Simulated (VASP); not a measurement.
The system is Ti2Sn.

```
Ti Sn
1.0
    -3.22500    3.22500    2.59500
     3.22500   -3.22500    2.59500
     3.22500    3.22500   -2.59500
Ti Sn
4 2
Direct
  0.84200 0.65800 0.50000
  0.65800 0.15800 0.81600
  0.15800 0.34200 0.50000
  0.34200 0.84200 0.18400
  0.75000 0.75000 0.00000
  0.25000 0.25000 0.00000
```

The cell was built by a generator and needn't be a form met in nature.

- Program: VASP 6.6.1
- Task: relaxation of cell and atoms
- Functional: PBE
- Potentials or basis: VASP PAW PBE potentials, release 64 (Ti_sv, Sn_d)
- Cutoff: 520 eV
- k mesh: 4 × 4 × 4
- Occupations: gaussian, width 0.15 eV
- Spin: no spin polarisation

At the start: pressure 12.5 GPa; volume 17.99 Å³/atom.

Task: How do energy, volume and symmetry change on relaxing?

Result: Over 11 steps the energy falls by 138.9 meV/atom and the volume is 19.41 Å³/atom (+7.9 %); space group I4/mcm (No. 140, to 0.05 Å).

The path:
| step | energy change (eV) | largest force (eV/Å) | pressure (GPa) | volume (Å³) |
| --- | --- | --- | --- | --- |
| 1 | 0.0000 | 1.2087 | 12.51 | 107.96 |
| 2 | -0.2450 | 0.3082 | -15.10 | 131.17 |
| 3 | -0.6396 | 0.6159 | -2.45 | 120.97 |
| 4 | -0.7638 | 0.4497 | -1.01 | 118.32 |
| 5 | -0.7710 | 0.2876 | 0.49 | 116.19 |
| 6 | -0.7799 | 0.3877 | -0.29 | 117.10 |
| 7 | -0.8195 | 0.1742 | 0.55 | 115.95 |
| 8 | -0.8262 | 0.0055 | 1.36 | 115.02 |
| 9 | -0.8275 | 0.0523 | 1.11 | 115.23 |
| 10 | -0.8299 | 0.0520 | -0.83 | 117.48 |
| 11 | -0.8331 | 0.0036 | 0.08 | 116.49 |

Final structure:
```
CELL_PARAMETERS angstrom
-3.22967 3.22967 2.79192
3.22967 -3.22967 2.79192
3.22967 3.22967 -2.79192
ATOMIC_POSITIONS crystal
Ti 0.85597 0.64403 0.50000
Ti 0.64403 0.14403 0.78805
Ti 0.14403 0.35597 0.50000
Ti 0.35597 0.85597 0.21195
Sn 0.75000 0.75000 0.00000
Sn 0.25000 0.25000 0.00000
```

Caveat: the k mesh is coarse (spacing up to 0.39 Å⁻¹), so the values aren't converged.

The PBE cell relaxation behind this (6 atoms in its input) took 9 min of wall time on one MPI rank of Intel Xeon 6975P-C (Granite Rapids). The command was `mpirun -np 1 vasp_std > vasp.out`. The host was shared with other jobs, which can slow a run.
